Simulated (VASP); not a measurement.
These are r2SCAN meta-GGA, VASP's PBE PAW potentials (set 64) (plane waves; VASP) values and carry that method's errors.

A VASP calculation is set up with these files.

File KPOINTS:
```
Automatic mesh
0
Gamma
6 6 6
0 0 0
```

KPOINTS_OPT:
```
k-points along high-symmetry lines
10
Line-mode
Reciprocal
  0.000000   0.000000   0.000000 ! GAMMA
  0.500000   0.000000   0.500000 ! X

  0.500000   0.000000   0.500000 ! X
  0.625000   0.250000   0.625000 ! U

  0.375000   0.375000   0.750000 ! K
  0.000000   0.000000   0.000000 ! GAMMA

  0.000000   0.000000   0.000000 ! GAMMA
  0.500000   0.500000   0.500000 ! L

  0.500000   0.500000   0.500000 ! L
  0.500000   0.250000   0.750000 ! W

  0.500000   0.250000   0.750000 ! W
  0.500000   0.000000   0.500000 ! X
```

INCAR:
```
SYSTEM  =  TiS2
PREC  =  Accurate; ENCUT  =  400; LREAL  =  F
LASPH  =  T
EDIFF  =  1E-7; NELM  =  100; ALGO  =  Normal
LMAXMIX  =  4; LMIXTAU  =  T
ISMEAR  =  -5
METAGGA  =  R2SCAN
ISIF  =  2
LWAVE  =  F; LCHARG  =  F; LORBIT  =  11
NEDOS  =  601
LEFG  =  T
```

### POSCAR
```
TiS2
1
    0.0000000000     4.9016972697     4.9016972697
    4.9016972697     0.0000000000     4.9016972697
    4.9016972697     4.9016972697     0.0000000000
Ti S
4 8
Direct
  0.1250000000   0.1250000000   0.6250000000
  0.1250000000   0.6250000000   0.1250000000
  0.1250000000   0.1250000000   0.1250000000
  0.6250000000   0.1250000000   0.1250000000
  0.3725768284   0.3725768284   0.3725768284
  0.3677304850   0.8774231716   0.8774231716
  0.3725768284   0.3725768284   0.8822695150
  0.8774231716   0.3677304850   0.8774231716
  0.8822695150   0.3725768284   0.3725768284
  0.8774231716   0.8774231716   0.8774231716
  0.3725768284   0.8822695150   0.3725768284
  0.8774231716   0.8774231716   0.3677304850
```

POTCAR, in this order: Ti_sv S (PBE.64 set). Program: vasp_std.

The run wrote:

### OUTCAR
```
 ion  position               nearest neighbor table
   1  0.125  0.125  0.625-   6 2.43   8 2.43   9 2.43  11 2.43  10 2.43   5 2.43
   2  0.125  0.625  0.125-   6 2.43   7 2.43   9 2.43  12 2.43  10 2.43   5 2.43
   3  0.125  0.125  0.125-   6 2.43   8 2.43   9 2.43  11 2.43   7 2.43  12 2.43
   4  0.625  0.125  0.125-   7 2.43   8 2.43  11 2.43  12 2.43   5 2.43  10 2.43
   5  0.373  0.373  0.373-   1 2.43   2 2.43   4 2.43
   6  0.368  0.877  0.877-   1 2.43   2 2.43   3 2.43
   7  0.373  0.373  0.882-   2 2.43   4 2.43   3 2.43
   8  0.877  0.368  0.877-   1 2.43   4 2.43   3 2.43
   9  0.882  0.373  0.373-   1 2.43   2 2.43   3 2.43
  10  0.877  0.877  0.877-   1 2.43   2 2.43   4 2.43
  11  0.373  0.882  0.373-   1 2.43   4 2.43   3 2.43
  12  0.877  0.877  0.368-   2 2.43   4 2.43   3 2.43
  LATTYP: Found a face centered cubic cell.
 ALAT       =     9.8033945394
 Subroutine PRICEL returns:
 Original cell was already a primitive cell.
 Subroutine GETGRP returns: Found 48 space group operations
The static configuration has the point symmetry T_d .
 The point group associated with its full space group is O_h .
The dynamic configuration has the point symmetry T_d .
 Subroutine INISYM returns: Found 48 space group operations
 Subroutine IBZKPT returns following result:
 Found     16 irreducible k-points:

 Following reciprocal coordinates:
            Coordinates               Weight
  0.000000  0.000000  0.000000      1.000000
  0.166667  0.000000  0.000000      8.000000
  0.333333  0.000000  0.000000      8.000000
  0.500000  0.000000  0.000000      4.000000
  0.166667  0.166667  0.000000      6.000000
  0.333333  0.166667  0.000000     24.000000
  0.500000  0.166667  0.000000     24.000000
 -0.333333  0.166667  0.000000     24.000000
 -0.166667  0.166667  0.000000     12.000000
  0.333333  0.333333  0.000000      6.000000
  0.500000  0.333333  0.000000     24.000000
 -0.333333  0.333333  0.000000     12.000000
  0.500000  0.500000  0.000000      3.000000
  0.500000  0.333333  0.166667     24.000000
 -0.333333  0.333333  0.166667     24.000000
 -0.333333  0.500000  0.166667     12.000000
   k-points           NKPTS =     16   k-points in BZ     NKDIM =     16   number of bands    NBANDS=     57
   number of dos      NEDOS =    601   number of ions     NIONS =     12
   total plane-waves  NPLWV = 110592
   dimension x,y,z NGX =    48 NGY =   48 NGZ =   48
   dimension x,y,z NGXF=    96 NGYF=   96 NGZF=   96
   ions per type =               4   8
   PREC   = accura    normal or accurate (medium, high low for compatibility)
   ISTART =      0    job   : 0-new  1-cont  2-samecut
   ICHARG =      2    charge: 1-file 2-atom 10-const
   ISPIN  =      1    spin polarized calculation?
   LNONCOLLINEAR =      F non collinear calculations
   LSORBIT =      F    spin-orbit coupling
   INIWAV =      1    electr: 0-lowe 1-rand  2-diag
   ENCUT  =  400.0 eV  29.40 Ry    5.42 a.u.  11.30 11.30 11.30*2*pi/ulx,y,z
   NELM   =    100;   NELMIN=  2; NELMDL= -5     # of ELM steps
   EDIFF  = 0.1E-06   stopping-criterion for ELM
   LREAL  =      F    real-space projection
   NLSPLINE    = F    spline interpolate recip. space projectors
   LMAXMIX     =    4 max onsite mixed and CHGCAR
   VOSKOWN=      0    Vosko Wilk Nusair interpolation
   EDIFFG = 0.1E-05   stopping-criterion for IOM
   NSW    =      0    number of steps for IOM
   NBLOCK =      1;   KBLOCK =      1    inner block; outer block
   IBRION =     -1    ionic relax: 0-MD 1-quasi-New 2-CG
   NFREE  =      0    steps in history (QN), initial steepest desc. (CG)
   ISIF   =      2    stress and relaxation
   ISYM   =      2    0-nonsym 1-usesym 2-fastsym
   TEIN   =    0.0    initial temperature
   TEBEG  =    0.0;   TEEND  =   0.0 temperature during run
   SMASS  =  -3.00    Nose mass-parameter (am)
   PSTRESS=    0.0 pullay stress
   NELECT =      96.0000    total number of electrons
...
```

File OSZICAR:
```
       N       E                     dE             d eps       ncg     rms          rms(c)
DAV:   1     0.102085175806E+04    0.10209E+04   -0.40226E+04  1832   0.148E+03
DAV:   2     0.243855752053E+02   -0.99647E+03   -0.96760E+03  1844   0.470E+02
DAV:   3    -0.151742253090E+03   -0.17613E+03   -0.16970E+03  2731   0.172E+02
DAV:   4    -0.169912392570E+03   -0.18170E+02   -0.18075E+02  2720   0.512E+01
DAV:   5    -0.171264986312E+03   -0.13526E+01   -0.13516E+01  2728   0.128E+01    0.310E+01
DAV:   6    -0.142577891640E+03    0.28687E+02   -0.12116E+02  2431   0.710E+01    0.214E+01
DAV:   7    -0.133636114929E+03    0.89418E+01   -0.32798E+01  2368   0.278E+01    0.107E+01
DAV:   8    -0.131877123490E+03    0.17590E+01   -0.10381E+01  2413   0.153E+01    0.502E+00
DAV:   9    -0.132743763901E+03   -0.86664E+00   -0.32068E+00  2324   0.808E+00    0.314E+00
DAV:  10    -0.133655611055E+03   -0.91185E+00   -0.12008E+00  2187   0.575E+00    0.958E-01
DAV:  11    -0.133691859106E+03   -0.36248E-01   -0.27720E-01  2664   0.245E+00    0.107E+00
DAV:  12    -0.133720517077E+03   -0.28658E-01   -0.20455E-02  2229   0.674E-01    0.631E-01
DAV:  13    -0.133726562382E+03   -0.60453E-02   -0.34916E-02  2600   0.884E-01    0.215E-01
DAV:  14    -0.133729890269E+03   -0.33279E-02   -0.36439E-03  2542   0.319E-01    0.673E-02
DAV:  15    -0.133730256982E+03   -0.36671E-03   -0.45389E-04  2112   0.132E-01    0.446E-02
DAV:  16    -0.133730682111E+03   -0.42513E-03   -0.77922E-04  2070   0.141E-01    0.319E-02
DAV:  17    -0.133730745062E+03   -0.62951E-04   -0.11833E-04  2472   0.681E-02    0.196E-02
DAV:  18    -0.133730678316E+03    0.66746E-04   -0.27875E-05  2304   0.356E-02    0.130E-02
DAV:  19    -0.133730786587E+03   -0.10827E-03   -0.59058E-05  2104   0.406E-02    0.748E-03
DAV:  20    -0.133730791357E+03   -0.47700E-05   -0.57485E-06  2304   0.146E-02    0.409E-03
DAV:  21    -0.133730790835E+03    0.52104E-06   -0.54261E-07  2144   0.300E-03    0.415E-03
DAV:  22    -0.133730791325E+03   -0.48955E-06   -0.41440E-08  1344   0.143E-03    0.264E-03
DAV:  23    -0.133730793477E+03   -0.21523E-05   -0.31238E-07  1808   0.363E-03    0.945E-04
DAV:  24    -0.133730793586E+03   -0.10913E-06   -0.36484E-08  1344   0.103E-03    0.539E-04
DAV:  25    -0.133730793429E+03    0.15791E-06   -0.14949E-08  1344   0.688E-04    0.245E-04
DAV:  26    -0.133730793436E+03   -0.76088E-08   -0.42898E-09  1344   0.419E-04
   1 F= -.13373079E+03 E0= -.13373079E+03  d E =0.000000E+00
       N       E                     dE             ncg
       N       E                     dE             ncg
       N       E                     dE             ncg
       N       E                     dE             ncg
```

### OUTCAR
```
------------------------ aborting loop because EDIFF is reached ----------------------------------------
  FORCE on cell =-STRESS in cart. coord.  units (eV):
  Direction    XX          YY          ZZ          XY          YZ          ZX
  --------------------------------------------------------------------------------------
  Total        0.0346750      0.0346750      0.0346750      0.0000000      0.0000000      0.0000000
  in kB        0.2358621      0.2358621      0.2358621      0.0000000      0.0000000      0.0000000
  external PRESSURE =       0.2358621 kB  Pullay stress =       0.0000000 kB
  volume of cell :      235.54
      direct lattice vectors                 reciprocal lattice vectors
     0.000000000  4.901697270  4.901697270    -0.102005484  0.102005484  0.102005484
     4.901697270  0.000000000  4.901697270     0.102005484 -0.102005484  0.102005484
     4.901697270  4.901697270  0.000000000     0.102005484  0.102005484 -0.102005484
 POSITION                                       TOTAL-FORCE (eV/Angst)
 -----------------------------------------------------------------------------------
      3.67627      3.67627      1.22542         0.000000      0.000000      0.000000
      3.67627      1.22542      3.67627         0.000000      0.000000      0.000000
      1.22542      1.22542      1.22542         0.000000      0.000000      0.000000
      1.22542      3.67627      3.67627         0.000000      0.000000      0.000000
      3.65252      3.65252      3.65252        -0.004629     -0.004629     -0.004629
      8.60173      6.10337      6.10337         0.004629     -0.004629     -0.004629
      6.15088      6.15088      3.65252         0.004629      0.004629     -0.004629
      6.10337      8.60173      6.10337        -0.004629      0.004629     -0.004629
      3.65252      6.15088      6.15088        -0.004629      0.004629      0.004629
      8.60173      8.60173      8.60173         0.004629      0.004629      0.004629
      6.15088      3.65252      6.15088         0.004629     -0.004629      0.004629
      6.10337      6.10337      8.60173        -0.004629     -0.004629      0.004629
 -----------------------------------------------------------------------------------
    total drift:                                0.000000      0.000000      0.000000
  FREE ENERGIE OF THE ION-ELECTRON SYSTEM (eV)
  ---------------------------------------------------
  free  energy   TOTEN  =      -133.7307934362 eV

  energy  without entropy=     -133.7307934362  energy(sigma->0) =     -133.73079344

 total charge

# of ion       s       p       d       tot
------------------------------------------
    1        2.185   6.195   1.730  10.109
    2        2.185   6.195   1.730  10.109
    3        2.185   6.195   1.730  10.109
    4        2.185   6.195   1.730  10.109
    5        1.345   2.412   0.000   3.757
    6        1.345   2.412   0.000   3.757
    7        1.345   2.412   0.000   3.757
    8        1.345   2.412   0.000   3.757
    9        1.345   2.412   0.000   3.757
   10        1.345   2.412   0.000   3.757
   11        1.345   2.412   0.000   3.757
   12        1.345   2.412   0.000   3.757
--------------------------------------------------
tot         19.496  44.074   6.919  70.488

 Electric field gradients after diagonalization (V/A^2)
 (convention: |V_zz| > |V_xx| > |V_yy|)
----------------------------------------------------------------------
 ion       V_xx      V_yy      V_zz     asymmetry (V_yy - V_xx)/ V_zz
----------------------------------------------------------------------
   1      -4.583    -4.579     9.162       0.000
   2      -4.583    -4.579     9.162       0.000
   3      -4.583    -4.583     9.165       0.000
   4      -4.583    -4.579     9.162       0.000
   5       6.762     6.762   -13.523       0.000
   6       6.762     6.762   -13.523       0.000
   7       6.762     6.762   -13.523       0.000
   8       6.762     6.762   -13.523       0.000
   9       6.762     6.762   -13.523       0.000
  10       6.762     6.762   -13.523       0.000
  11       6.762     6.762   -13.523       0.000
  12       6.762     6.762   -13.523       0.000
```
(Selected blocks of OUTCAR.)

For a metal the tetrahedron method with Blöchl corrections gives inexact stress and forces.

The structure comes from a computed database's TiS2 entry (Fd-3m); how it stands against other phases isn't given here. It was relaxed first.
